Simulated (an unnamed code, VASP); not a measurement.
**PtSe2: VASP beside the unnamed code**

One calculation is typed for both programs; each brings its own data sets. How far apart do they land? The cell is generated by rule, not measured, and may not be a known phase. The cell is taken from a series of runs on this material, whose earlier steps may have relaxed, scaled, displaced or heated it; both programs get it as it stands.

Method: plane waves, with VASP 6.6.1 beside it; PBEsol, in the unnamed code.

The structure was built from a prototype and need not be the compound's stable phase.

**1. The structure**

Symmetry: Fm-3m, No. 225, cubic system. The conventional cell has a = 6.196 Å, b = 6.196 Å, c = 6.196 Å, α = 90.00°, β = 90.00°, γ = 90.00°. Nearest to Pt lie 8 Se at 2.68 Å. Se has 4 Pt at 2.68 Å nearest. Farther neighbours and most contacts between anions are not listed.

Structure file:

```xyz
3
Lattice="0.0000 3.0982 3.0982 3.0982 0.0000 3.0982 3.0982 3.0982 0.0000" Properties=species:S:1:pos:R:3 pbc="T T T"
Pt    0.0000    0.0000    0.0000
Se    1.5491    1.5491    1.5491
Se    4.6473    4.6473    4.6473
```

**2. VASP: single point, PBEsol, pair 1**

With cell and atoms fixed, the geometry can't cause a difference; cores, projectors, grids and the points listed under the comparison can.

Lines of VASP's logs that name or quote its potential files are left out.

File INCAR:

```
SYSTEM = PtSe2
PREC = Accurate
ENCUT = 500
EDIFF = 1E-06
NELM = 120
ISMEAR = 0
SIGMA = 0.1
LREAL = .FALSE.
ALGO = Normal
GGA = PS
NBANDS = 17
LASPH = .TRUE.
LORBIT = 11
LWAVE = .FALSE.
LCHARG = .FALSE.
ISIF = 2
GGA_COMPAT = .FALSE.
KPAR = 2
```

File POSCAR:

```
PtSe2
1.0
    0.0000000000      3.0982300000      3.0982300000
    3.0982300000      0.0000000000      3.0982300000
    3.0982300000      3.0982300000      0.0000000000
Pt Se
1 2
Direct
    0.0000000000      0.0000000000      0.0000000000
    0.2500000000      0.2500000000      0.2500000000
    0.7500000000      0.7500000000      0.7500000000
```

File KPOINTS:

```
Automatic mesh
0
Gamma
6 6 6
0 0 0
```

PAW data sets: Pt and Se (PBE family, release 64).

The run is started by

```
mpirun -np 2 vasp_std
```

Numbers of over 12 decimals in the logs are rounded to 6 here.

The log of the run:

```text
[banner, memory and clock lines left out]
running    2 mpi-ranks, on    1 nodes
 distrk:  each k-point on    1 cores,    2 groups
 distr:  one band on    1 cores,    1 groups

 POSCAR found type information on POSCAR PtSe
 POSCAR found :  2 types and       3 ions
|                                                                             |
|               ----> ADVICE to this user running VASP <----                  |
|                                                                             |
|     You enforced a specific xc type in the INCAR file but a different       |
|     [... a line on the potential file left out ...]
|     I HOPE YOU KNOW WHAT YOU ARE DOING!                                     |
|                                                                             |

 LDA part: xc-table for (Slater+PW92), standard interpolation
 POSCAR, INCAR and KPOINTS ok, starting setup
 FFT: planning ... GRIDC
 FFT: planning ... GRID_SOFT
 FFT: planning ... GRID
 WAVECAR not read
 entering main loop
       N       E                     dE             d eps       ncg     rms          rms(c)
DAV:   1     0.103557530202E+03    0.10356E+03   -0.98647E+03   560   0.111E+03
DAV:   2    -0.100099169094E+02   -0.11357E+03   -0.11026E+03   665   0.212E+02
DAV:   3    -0.150347324553E+02   -0.50248E+01   -0.49639E+01   686   0.436E+01
DAV:   4    -0.150800819210E+02   -0.45349E-01   -0.45155E-01   689   0.434E+00
DAV:   5    -0.150804999158E+02   -0.41799E-03   -0.41796E-03   635   0.413E-01    0.128E+01
DAV:   6    -0.148289925482E+02    0.25151E+00   -0.47943E+00   567   0.170E+01    0.100E+01
DAV:   7    -0.145319989746E+02    0.29699E+00   -0.10002E+00   573   0.898E+00    0.485E+00
DAV:   8    -0.145172859731E+02    0.14713E-01   -0.78054E-02   556   0.165E+00    0.999E-01
DAV:   9    -0.145140744683E+02    0.32115E-02   -0.77418E-03   622   0.751E-01    0.319E-01
DAV:  10    -0.145139578360E+02    0.11663E-03   -0.13098E-03   582   0.199E-01    0.336E-02
DAV:  11    -0.145139469605E+02    0.10875E-04   -0.11824E-04   650   0.894E-02    0.153E-02
DAV:  12    -0.145139470359E+02   -0.75404E-07   -0.15063E-05   559   0.326E-02    0.424E-03
DAV:  13    -0.145139470993E+02   -0.63353E-07   -0.22545E-06   510   0.131E-02
   1 F= -.14513947E+02 E0= -.14503924E+02  d E =-.200456E-01
```

OUTCAR, selected parts (step 2):

```text
ion  position               nearest neighbor table
   1  0.000  0.000  0.000-   3 2.68   3 2.68   3 2.68   2 2.68   3 2.68   2 2.68   2 2.68   2 2.68

  LATTYP: Found a face centered cubic cell.
 ALAT       =     6.1964600000

 Subroutine GETGRP returns: Found 48 space group operations
 (whereof 48 operations were pure point group operations)

The static configuration has the point symmetry O_h .

 Found     16 irreducible k-points:

   k-points           NKPTS =     16   k-points in BZ     NKDIM =     16   number of bands    NBANDS=     17

   dimension x,y,z NGX =    32 NGY =   32 NGZ =   32
   dimension x,y,z NGXF=    64 NGYF=   64 NGZF=   64

   ENCUT  =  500.0 eV  36.75 Ry    6.06 a.u.   7.99  7.99  7.99*2*pi/ulx,y,z

   NELECT =      22.0000    total number of electrons

 k-points in reciprocal lattice and weights: Automatic mesh
   0.00000000  0.00000000  0.00000000       0.005
   0.16666667  0.00000000  0.00000000       0.037
   0.33333333  0.00000000  0.00000000       0.037
   0.50000000  0.00000000  0.00000000       0.019
   0.16666667  0.16666667  0.00000000       0.028
   0.33333333  0.16666667  0.00000000       0.111
   0.50000000  0.16666667  0.00000000       0.111
  -0.33333333  0.16666667  0.00000000       0.111
  -0.16666667  0.16666667  0.00000000       0.056
[...]
-0.33333333  0.33333333  0.16666667       0.111
  -0.33333333  0.50000000  0.16666667       0.056

 average (electrostatic) potential at core
       1 -67.6987       2 -52.6090       3 -52.6090

 E-fermi :   7.2609

 k-point     1 :       0.0000    0.0000    0.0000
  band No.  band energies     occupation
    ...
      6       3.0884      2.00000
      7       3.0884      2.00000
      8       5.8661      2.00000
      9       5.8661      2.00000
     10       5.8661      2.00000
     11       7.3194      0.40865
     12       7.3194      0.40864
     13       7.3194      0.40864
     14       8.9427      0.00000
     15      10.2600      0.00000
    ...

 k-point     2 :       0.1667    0.0000    0.0000
  band No.  band energies     occupation
    ...
      9       5.4271      2.00000
     10       5.4271      2.00000
     11       6.5980      2.00000
     12       7.2540      1.07835
     13       7.2540      1.07834
     14       9.7965      0.00000
     15      11.0998      0.00000
     16      11.0998      0.00000
     17      11.7371      0.00000

 k-point     3 :       0.3333    0.0000    0.0000
  band No.  band energies     occupation
    ...
      7       2.7856      2.00000
      8       2.7856      2.00000
      9       4.3145      2.00000
     10       4.3145      2.00000
     11       5.4086      2.00000
     12       7.3716      0.11772
     13       7.3716      0.11772
     14      10.7385      0.00000
     15      12.9066      0.00000
     16      12.9066      0.00000
    ...

  Total        0.1020523      0.1020523      0.1020523      0.0000000      0.0000000     -0.0000000
  in kB        2.7489214      2.7489214      2.7489214      0.0000000      0.0000000     -0.0000000
  external PRESSURE =       2.7489214 kB  Pullay stress =       0.0000000 kB

  energy-cutoff  :      500.00
  volume of cell :       59.48
      direct lattice vectors                 reciprocal lattice vectors
     0.000000000  3.098230000  3.098230000    -0.161382467  0.161382467  0.161382467
     3.098230000  0.000000000  3.098230000     0.161382467 -0.161382467  0.161382467
     3.098230000  3.098230000  0.000000000     0.161382467  0.161382467 -0.161382467

 POSITION                                       TOTAL-FORCE (eV/Angst)
 -----------------------------------------------------------------------------------
      0.00000      0.00000      0.00000         0.000000     -0.000000     -0.000000
      1.54912      1.54912      1.54912         0.000000     -0.000000      0.000000
      4.64734      4.64734      4.64734        -0.000000      0.000000     -0.000000
 -----------------------------------------------------------------------------------
    total drift:                                0.000000     -0.000000      0.000000

  FREE ENERGIE OF THE ION-ELECTRON SYSTEM (eV)
  ---------------------------------------------------
  free  energy   TOTEN  =       -14.5139470993 eV

  energy  without entropy=      -14.4939014763  energy(sigma->0) =      -14.50392429

 total charge
# of ion       s       p       d       tot
------------------------------------------
    1        0.564   0.547   8.068   9.179
    2        1.547   2.085   0.070   3.703
    3        1.547   2.085   0.070   3.703
--------------------------------------------------
tot          3.658   4.718   8.209  16.584

[... 3 further parts left out ...]
```

The k-mesh is coarse for a metal.

The run ends at a pressure of 0.27 GPa.

**3. The unnamed code: single point, PBEsol, pair 1**

The unnamed code runs on its default PAW (the set named soft_2) files.

The same cell, functional, mesh and smearing now go to the unnamed code, which takes its cutoff from its data sets.

File input.yaml:

```yaml
crystal:
  lattice:
    - [0.0, 3.09823, 3.09823]
    - [3.09823, 0.0, 3.09823]
    - [3.09823, 3.09823, 0.0]
  atoms:
    - { symbol: Pt, position: [0.0, 0.0, 0.0] }
    - { symbol: Se, position: [0.25, 0.25, 0.25] }
    - { symbol: Se, position: [0.75, 0.75, 0.75] }
kpoints:
  mp_grid: { grid: [6, 6, 6] }
hamiltonian:
  xc: pbesol
scf:
  occupations: { method: gaussian, width: 0.1 }
output:
  forces: true
  stress: true
  eigenvalues: true
```

The run is started by

```
dft run input.yaml --threads 4 --pin off --max-ram 7168MiB --backend cpu --events-out ev --progress --plain --runs-dir out
```

The log of the run:

```text
Engine: dft, aarch64-unknown-linux-gnu
Pseudopotentials: kind: paw
Pseudopotential: Pt, paw, valence charge 18, recommended cutoff 420 eV (normal), Pt.paw
Pseudopotential: Se, paw, valence charge 16, recommended cutoff 420 eV (normal), Se.paw
Functional definition: PBEsol
  exchange = pbesol_x
  correlation = pbesol_c
Crystal: 3 atoms, lattice volume = 59.480 Å³
Basis set: ecut = 420 eV, 1211 PW (Γ), exchange–correlation on 60×60×60 points (8 copies of the dense FFT grid, shifted against one another)
Bands: 30, of which v1, the nominal top of the filled ones, is band 25 counted from 1 (24 counted from 0)
Symmetry: 48 space group operations
Space group: Fm-3m (ITA 225), of the structure as read, at distance tolerance 3.9e-5 Å
k-points: 16 of 216
Non-local potential: Pt, projectors of the file, l = 0: 3, l = 1: 2, l = 2: 2, l = 3: 1
Non-local potential: Se, projectors of the file, l = 0: 2, l = 1: 2, l = 2: 3, l = 3: 1
PAW form: soft (Blöchl's): semilocal exchange-correlation on the pseudo side does not see the compensation charge
PAW frozen core: Pt, regenerated for the run's functional, and the local potential with it (the file was generated under x = pbe(κ = 0.804, μ = 0.219515), c = pbe(β = 0.066725))
PAW frozen core: Se, regenerated for the run's functional, and the local potential with it (the file was generated under x = pbe(κ = 0.804, μ = 0.219515), c = pbe(β = 0.066725))
PAW one-centre angular grid: Pt, 590 points (default); XC on 64 Gauss nodes
PAW one-centre angular grid: Se, 590 points (default); XC on 64 Gauss nodes
Initial density: superposition of atomic densities (neutral atoms: chi_scale 0, normalization atom), corrected by the library's trained network
Initial wavefunctions: pseudopotential atomic-orbital guess
Functional: x = pbesol(κ = 0.804, μ = 0.123457), c = pbesol(β = 0.046)
SCF iter   1: F=—  HF=-23232.078733 eV  |F-HF|=—  |Δ(HF+E_count)|=         —  Δρ=8.15e-3  dr2=3.90e-2  ethr=1.77e-3  ⟨swp⟩=5.1  Hψ=1789  notcnv=0
preconditioner: auto → LDOS  [metal: Δε(μ)=0.090 eV  Ē_g=9.491 eV  σ=0.100 eV  W_gap=0.41  n_scr=14 (ndim 8)  ℏωp=22.6 eV  f_vac=0.066  D(μ)=3.62/eV (n_scr^D=26)  β→1.0]
SCF iter   2: F=—  HF=-23232.071805 eV  |F-HF|=—  |Δ(HF+E_count)|=   6.93e-3  Δρ=2.53e-3  dr2=4.91e-3  ethr=7.79e-5  ⟨swp⟩=3.0  Hψ=1081  notcnv=0  defer=3
SCF iter   3: F=—  HF=-23232.070494 eV  |F-HF|=—  |Δ(HF+E_count)|=   1.31e-3  Δρ=1.31e-3  dr2=1.44e-3  ethr=9.82e-6  ⟨swp⟩=2.0  Hψ=862  notcnv=0  defer=3
SCF iter   4: F=—  HF=-23232.070068 eV  |F-HF|=—  |Δ(HF+E_count)|=   4.27e-4  Δρ=8.00e-4  dr2=4.95e-4  ethr=2.88e-6  ⟨swp⟩=2.0  Hψ=732  notcnv=0  defer=3
SCF iter   5: F=—  HF=-23232.069988 eV  |F-HF|=—  |Δ(HF+E_count)|=   8.02e-5  Δρ=1.82e-4  dr2=2.88e-5  ethr=9.89e-7  ⟨swp⟩=2.0  Hψ=549  notcnv=0  defer=3
SCF iter   6: F=—  HF=-23232.069984 eV  |F-HF|=—  |Δ(HF+E_count)|=   3.70e-6  Δρ=5.02e-5  dr2=2.15e-6  ethr=5.76e-8  ⟨swp⟩=1.5  Hψ=488  notcnv=0  defer=3
SCF iter   7: F=-23232.069984 eV  HF=-23232.069984 eV  |F-HF|=2.32e-8  |Δ(HF+E_count)|=   1.85e-7  Δρ=7.33e-6  dr2=4.41e-8  ethr=2.00e-10  ⟨swp⟩=3.8  Hψ=1986  notcnv=0
SCF 1 converged in 7 iterations: F = -23232.069984 eV  dr2 = 4.41e-8
  greatest PAW one-centre occupation: 1.000 electrons in one spin orbital (limit 2), on the Se atom at site 2 (counted from 0), in its partial waves of l = 2
SCF converged after 7 iterations
Free energy (F): -23232.069984 eV
Harris-Foulkes:  -23232.069984 eV  (|F-HF|=2.32e-8)
Internal energy: -23232.050305 eV  (E = F + TS)
E sigma→0 (E₀):  -23232.060144 eV
Entropy (-TS):   -0.019679 eV (-6.560 meV/atom)
Fermi energy:    14.198785 eV
--- Per-component energies (eV) ---
  E_band       = -937.185799
  E_kinetic    = 872.483454
  E_local      = -6391.593793  (includes V_loc(G=0)·N_el)
  E_nonlocal   = -978.181044
  E_hartree    = 2958.417897
  E_xc         = -466.324166
  E_vxc        = -497.638623  (∫ρ·V_xc dr)
  E_paw        = -13053.850856  (= ΣΔE_a)
  E_vpaw       = 140.904659  (= ΣTr[D̂ρ^β])
  E_aug_tail   = -0.000952  (compensation charges beyond the density's cutoff)
  E_ewald      = -6175.304726
  E_core_change = 2.303882  (= ΣΔE_core)
  E_smearing   = -0.019679  (= −TS)
  E_closure    = -0.000000  (closes the sum)
  Σ components = -23232.069984   (vs F -23232.069984, Δ=0.00e0)
--- Forces (eV/Å), atoms counted from 1 ---
  atom   1  Pt    -0.00000000    -0.00000000    -0.00000000
  atom   2  Se    -0.00000000    -0.00000000     0.00000000
  atom   3  Se    -0.00000000    -0.00000000    -0.00000000
  max |Σ_I F_I| component: 2.78e-17 eV/Å
--- Stress (GPa, compression-positive) ---
        0.215807      -0.000000       0.000000
        0.000000       0.215807       0.000000
        0.000000      -0.000000       0.215807
  P = ⅓ Tr σ = 0.2158 GPa (2.158 kbar)
--- Band table (eV; the first three rows and the last of 16) ---
  k-point 0: bands = [... 21 lower, 12.7997, 12.7997, 12.7997, 14.2609, 14.2609, 14.2609, 15.8859, 17.2058, ... 1 higher]
  k-point 1: bands = [... 21 lower, 11.0577, 12.3629, 12.3629, 13.5375, 14.1942, 14.1942, 16.7412, 18.0468, ... 1 higher]
  k-point 2: bands = [... 21 lower, 9.7225, 11.2519, 11.2519, 12.3471, 14.3116, 14.3116, 17.6836, 19.8574, ... 1 higher]
  k-point 15: bands = [... 21 lower, 10.3142, 10.8533, 11.8593, 13.6803, 14.3736, 15.9331, 16.4961, 19.7834, ... 1 higher]
```

The job ended after 0.71 s (4 threads of Arm Neoverse V1, shared host; peak memory 0.4 GiB).

The run ends at a pressure of 0.22 GPa.

**4. Differences**

Known differences besides the potentials themselves: the data sets hold 50 valence electrons in the unnamed code (on its default PAW (the set named soft_2) files) and 22 in VASP; the cutoff is 420 eV in the unnamed code and 500 eV in VASP; the unnamed code makes its cores anew for this functional, VASP keeps those of its PBE data sets. Total energies have different zeros and are not compared.

Compared:

```csv
quantity,unnamed code,VASP,difference
pressure (GPa),0.22,0.27,-0.06
```

**5. VASP: single point, PBEsol, pair 2**

A single point takes one fixed geometry, so differences don't come from the geometry; what else differs is listed under the comparison. This pair takes another cell of the material, with 12 atoms against 3 for the pair before.

INCAR: that of step 2 with these lines changed.

```diff
@@ -5,4 +5,4 @@
 NELM = 120
-ISMEAR = 0
-SIGMA = 0.1
+ISMEAR = 1
+SIGMA = 0.2
 LREAL = .FALSE.
@@ -10,3 +10,3 @@
 GGA = PS
-NBANDS = 17
+NBANDS = 56
 LASPH = .TRUE.
```

File POSCAR:

```
PtSe2
1.0
    0.0000000000      0.0000000000     -6.1983288103
    6.1983288103      0.0000000000      0.0000000000
    3.0991644051     -6.1983288103     -3.0991644051
Pt Se
4 8
Direct
    0.7500000000      0.2500000000      0.5000000000
    0.2500000000      0.7500000000      0.5000000000
    0.5000000000      0.5000000000      0.0000000000
    1.0000000000      1.0000000000      0.0000000000
    0.6250000000      0.6379067048      0.2500000000
    0.1250000000      0.1120932952      0.2500000000
    0.3879067048      0.8750000000      0.7500000000
    0.8620932952      0.3750000000      0.7500000000
    0.3620932952      0.3750000000      0.7500000000
    0.8879067048      0.8750000000      0.7500000000
    0.1250000000      0.6120932952      0.2500000000
    0.6250000000      0.1379067048      0.2500000000
```

KPOINTS is that of step 2.

The run is started by

```
mpirun -np 2 vasp_std
```

The log of the run:

```text
[banner, memory and clock lines left out]
running    2 mpi-ranks, on    1 nodes
[...]
[... a notice as in an earlier step ...]

 LDA part: xc-table for (Slater+PW92), standard interpolation
 POSCAR, INCAR and KPOINTS ok, starting setup
[...]
entering main loop
       N       E                     dE             d eps       ncg     rms          rms(c)
DAV:   1     0.499625747128E+03    0.49963E+03   -0.39109E+04  3360   0.137E+03
DAV:   2    -0.213887098397E+02   -0.52101E+03   -0.49759E+03  3904   0.262E+02
DAV:   3    -0.593195228414E+02   -0.37931E+02   -0.36200E+02  4080   0.654E+01
DAV:   4    -0.602829855727E+02   -0.96346E+00   -0.94602E+00  3792   0.108E+01
[...]
DAV:  12    -0.580843596348E+02    0.84015E-05   -0.24018E-04  3600   0.855E-02    0.334E-02
DAV:  13    -0.580843563427E+02    0.32921E-05   -0.10765E-05  3728   0.170E-02    0.347E-03
DAV:  14    -0.580843566959E+02   -0.35328E-06   -0.89696E-07  1960   0.430E-03
   1 F= -.58084357E+02 E0= -.58076055E+02  d E =-.249055E-01
```

Hardware: 2 MPI ranks of AMD EPYC 7R43 (Zen 3), shared host.

OUTCAR, selected parts (step 5):

```text
  Total        0.1286484      0.1842645      0.1286484      0.0000000     -0.0000000      0.0000000
  in kB        0.8655479      1.2397341      0.8655479      0.0000000     -0.0000000      0.0000000
  external PRESSURE =       0.9902766 kB  Pullay stress =       0.0000000 kB

 POSITION                                       TOTAL-FORCE (eV/Angst)
 -----------------------------------------------------------------------------------
      3.09916     -3.09916     -6.19833         0.000000      0.000000      0.000000
      6.19833     -3.09916     -3.09916         0.000000      0.000000      0.000000
      3.09916      0.00000     -3.09916        -0.000000      0.000000      0.000000
      0.00000      0.00000      0.00000         0.000000      0.000000      0.000000
      4.72875     -1.54958     -4.64875         0.130189     -0.000000      0.000000
      1.46958     -1.54958     -1.54958        -0.130189     -0.000000      0.000000
      7.74791     -4.64875     -4.72875        -0.000000     -0.000000     -0.130189
      4.64875     -4.64875     -7.66791        -0.000000      0.000000      0.130189
      4.64875     -4.64875     -4.56875        -0.000000      0.000000      0.130189
      7.74791     -4.64875     -7.82791         0.000000      0.000000     -0.130189
      4.56875     -1.54958     -1.54958        -0.130189     -0.000000      0.000000
      1.62958     -1.54958     -4.64875         0.130189      0.000000      0.000000
 -----------------------------------------------------------------------------------
    total drift:                                0.000000     -0.000000      0.000000

  FREE ENERGIE OF THE ION-ELECTRON SYSTEM (eV)
  ---------------------------------------------------
  free  energy   TOTEN  =       -58.0843566959 eV

  energy  without entropy=      -58.0594511758  energy(sigma->0) =      -58.07605486

[... 3 further parts left out ...]
[key lines of the parts left out:]
E-fermi :   7.2241
```

The run ends at a pressure of 0.10 GPa, with forces up to 0.13 eV/Å.

(Part 1 of 2 ends here.)

[Lines on the potential files, build, host, timing and source positions are cut from VASP's logs without a mark.]

[Logs are printed without paths, hosts, clocks, repeated set-up lines and the standing remarks that a program may print on its own settings, such as how far it seeks lower states.]

[Hosts, paths, dates, database ids (printed as entryN), source tags and the programs' standing remarks are cut or masked in the printed files.]

[VASP runs that did not converge can be left out without a line of their own.]
